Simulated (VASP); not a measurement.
A 63-atom supercell of C (diamond) holds Ge on the C site with a neighbouring C vacancy in charge state +0. It is relaxed twice at fixed cell: once without spin polarisation (moment 0), and once spin-polarised with the total moment held at 2 μB. The run without spin polarisation has partly filled levels at the Fermi energy, so it stands for an average over spin and orbital occupations and not for a true singlet. These are PBE GGA, VASP's PBE PAW potentials (set 64) (plane waves; VASP) values and carry that method's errors. Numerical set-up: PREC = Normal, LREAL = Auto, ISYM = 0, EDIFF = 1E-5, 400 eV cut-off, 1×1×1 Γ-centred mesh, Gaussian smearing of 0.050 eV, potentials C Ge.

The supercell is sampled at Γ alone, which is coarse: total energies, pressure and levels can be off, energies of defects by several tenths of an eV.

**Question.** Which spin state lies lower, and by how much?

**Answer.** The state with 2 μB lies lower, by 0.20 eV.

The cell is a supercell with a defect, built from C (diamond).
